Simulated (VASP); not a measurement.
VASP runs on SnSe (space group Fm-3m) share one base input (PBEsol GGA, plane waves, VASP's PBE PAW potentials (set 64)) and change the settings named in each case.

**INCAR**
```
# general
SYSTEM  = SnSe
PREC    = Accurate
ENCUT   = 300
LREAL   = .False.
LASPH   = .True.

# electronic loop
EDIFF   = 1E-6
NELM    = 100
ALGO    = Normal
LMAXMIX = 4

# smearing
ISMEAR  = -1
SIGMA   = 0.1

# functional
GGA     = PS

# ions
ISIF    = 2

# output
LWAVE   = .False.
LCHARG  = .False.
```

**KPOINTS**
```
Automatic mesh
0
Gamma
  7 7 7
0 0 0
```

**POSCAR**
```
SnSe
4.2573980
  0.0000000000   0.7071067821   0.7071067821
  0.7071067821   0.0000000000   0.7071067821
  0.7071067821   0.7071067821   0.0000000000
Sn Se
1 1
Cartesian
  0.0000000000   0.0000000000   0.0000000000
  0.7071067821   0.7071067821   0.7071067821
```

POTCAR, in this order: Sn_d Se (PBE.64 set). Program: vasp_std.

| change | E(σ→0) (eV/atom) | pressure (GPa) | −TS (eV) |
|---|---|---|---|
| base run | -4.4850 | -2.15 | -0.0038 |
| GGA removed, POTCAR Sn_d Se (LDA.64 set) | -4.7362 | -3.46 | -0.0039 |
| GGA_COMPAT = .FALSE., LNONCOLLINEAR = .TRUE., LSORBIT = .TRUE., MAGMOM = 0.0 0.0 0.0 0.0 0.0 0.0, program vasp_ncl | -4.5170 | -2.17 | -0.0044 |
| KPOINTS 2×2×2 Γ-centred mesh | -3.8988 | -3.11 | -0.0286 |
 Energies of different potentials or functionals have different zeros.  Unless said otherwise, spin-orbit coupling is left out, though it shifts the bands of the heavy elements here. At 300 eV the pressure can carry a Pulay error.

Left out are runs that ran out of time, are held back, or changed the cell or the kind of run, fixed moments of cells without a moment, rows past the twelfth, gaps on odd meshes, pressures of charged cells and columns that move by less than the noise.

The structure comes from a computed database's SnSe entry; how it stands against other phases isn't given here. The cell was not relaxed at this level.
